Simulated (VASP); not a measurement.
Output of a VASP run:

File OSZICAR:
```
       N       E                     dE             d eps       ncg     rms          rms(c)
DAV:   1     0.521799618290E+03    0.52180E+03   -0.25973E+04   212   0.108E+03
DAV:   2    -0.122999018436E+02   -0.53410E+03   -0.51516E+03   190   0.362E+02
DAV:   3    -0.430766449332E+02   -0.30777E+02   -0.29576E+02   190   0.101E+02
DAV:   4    -0.437926224464E+02   -0.71598E+00   -0.71367E+00   200   0.145E+01
DAV:   5    -0.438053733150E+02   -0.12751E-01   -0.12750E-01   195   0.220E+00    0.221E+01
DAV:   6    -0.441463706565E+02   -0.34100E+00   -0.40273E+01   190   0.458E+01    0.241E+01
DAV:   7    -0.439934654507E+02    0.15291E+00   -0.18863E+01   198   0.409E+01    0.213E+01
DAV:   8    -0.413003404325E+02    0.26931E+01   -0.13426E+01   222   0.225E+01    0.612E+00
DAV:   9    -0.414065003532E+02   -0.10616E+00   -0.77177E-01   190   0.610E+00    0.593E+00
DAV:  10    -0.414552877188E+02   -0.48787E-01   -0.81295E-02   211   0.203E+00    0.459E+00
DAV:  11    -0.414413453730E+02    0.13942E-01   -0.66454E-02   214   0.231E+00    0.232E+00
DAV:  12    -0.414403710077E+02    0.97437E-03   -0.22715E-02   206   0.109E+00    0.694E-01
DAV:  13    -0.414414610623E+02   -0.10901E-02   -0.37730E-03   185   0.365E-01    0.356E-01
DAV:  14    -0.414422326057E+02   -0.77154E-03   -0.33016E-04   195   0.136E-01    0.226E-01
DAV:  15    -0.414423605909E+02   -0.12799E-03   -0.37579E-04   206   0.221E-01    0.375E-02
DAV:  16    -0.414423726466E+02   -0.12056E-04   -0.50765E-05   190   0.480E-02    0.161E-02
DAV:  17    -0.414423716643E+02    0.98229E-06   -0.34564E-06   190   0.130E-02
   1 F= -.41442372E+02 E0= -.41430155E+02  d E =-.244324E-01  mag=    11.8358
```

OUTCAR:
```
------------------------ aborting loop because EDIFF is reached ----------------------------------------
  FORCE on cell =-STRESS in cart. coord.  units (eV):
  Direction    XX          YY          ZZ          XY          YZ          ZX
  --------------------------------------------------------------------------------------
  Total       -3.7520928     -3.7520928    -13.2751243      0.0000000      0.0000000      0.0000000
  in kB      -55.1295594    -55.1295594   -195.0516161      0.0000000      0.0000000      0.0000000
  external PRESSURE =    -101.7702450 kB  Pullay stress =       0.0000000 kB
  volume of cell :      109.04
      direct lattice vectors                 reciprocal lattice vectors
     4.078000000  0.000000000  0.000000000     0.245218244  0.000000000  0.000000000
     0.000000000  4.078000000  0.000000000     0.000000000  0.245218244  0.000000000
     0.000000000  0.000000000  6.557000000     0.000000000  0.000000000  0.152508769
 POSITION                                       TOTAL-FORCE (eV/Angst)
 -----------------------------------------------------------------------------------
      0.00000      0.00000      0.00000         0.000000     -0.000000      0.000000
      2.03900      2.03900      0.00000        -0.000000      0.000000      0.000000
      2.03900      0.00000      1.89956        -0.000000      0.000000      0.640722
      0.00000      2.03900      4.65744         0.000000      0.000000     -0.640722
      2.03900      0.00000      4.72563         0.000000     -0.000000      0.543113
      0.00000      2.03900      1.83137         0.000000      0.000000     -0.543113
 -----------------------------------------------------------------------------------
    total drift:                                0.000000     -0.000000      0.000000
  FREE ENERGIE OF THE ION-ELECTRON SYSTEM (eV)
  ---------------------------------------------------
  free  energy   TOTEN  =       -41.4423716643 eV

  energy  without entropy=      -41.4179392815  energy(sigma->0) =      -41.43015547

 total charge

# of ion       s       p       d       tot
------------------------------------------
    1        0.250   6.206   5.203  11.659
    2        0.250   6.206   5.203  11.659
    3        0.196   6.215   5.112  11.523
    4        0.196   6.215   5.112  11.523
    5        0.958   1.390   0.093   2.441
    6        0.958   1.390   0.093   2.441
--------------------------------------------------
tot          2.809  27.621  20.816  51.247

 magnetization (x)

# of ion       s       p       d       tot
------------------------------------------
    1        0.002   0.013   2.877   2.892
    2        0.002   0.013   2.877   2.892
    3       -0.022   0.027   3.212   3.217
    4       -0.022   0.027   3.212   3.217
    5       -0.038  -0.206  -0.006  -0.251
    6       -0.038  -0.206  -0.006  -0.251
--------------------------------------------------
tot         -0.116  -0.332  12.165  11.717
```
(Selected blocks of OUTCAR.)

**POSCAR**
```
Mn2Sb
1
    4.0780000000     0.0000000000     0.0000000000
    0.0000000000     4.0780000000     0.0000000000
    0.0000000000     0.0000000000     6.5570000000
Mn Sb
4 2
Direct
  0.0000000000   0.0000000000   0.0000000000
  0.5000000000   0.5000000000   0.0000000000
  0.5000000000   0.0000000000   0.2897000000
  0.0000000000   0.5000000000   0.7103000000
  0.5000000000   0.0000000000   0.7207000000
  0.0000000000   0.5000000000   0.2793000000
```

### Question
Reconstruct the remaining input files.

### Answer
This is not unique; one that fits is the input of the run itself, PBEsol GGA, plane waves, VASP's PBE PAW potentials (set 64).

INCAR:
```
SYSTEM = Mn2Sb
PREC = Accurate
ENCUT = 300
EDIFF = 1E-6
NELM = 100
ALGO = Normal
LREAL = .FALSE.
LASPH = .TRUE.
ISMEAR = 0
SIGMA = 0.1
GGA = PS
LMAXMIX = 4
LWAVE = .FALSE.
LCHARG = .FALSE.
ISIF = 2
ISPIN = 2
MAGMOM = 4.0 4.0 4.0 4.0 0.0 0.0
LORBIT = 11
```

KPOINTS:
```
Automatic mesh
0
Gamma
  1 1 1
```

POTCAR, in this order: Mn_pv Sb (PBE.64 set). Program: vasp_std.

At this cut-off the stress carries a Pulay error, which pulls relaxed volumes low. The moments were started parallel, and other spin orders were not tried in this run.

The structure comes from a measured Mn2Sb entry (P4/nmm) of the Crystallography Open Database, whose conditions weren't checked. The cell was not relaxed at this level. The k-mesh is coarse (spacing up to 1.54 per Å, 2π included), so the numbers may not be converged in it. The run is one of a series of settings (KPOINTS 1×1×1 Γ-centred mesh against the base run), some of them coarse on purpose.
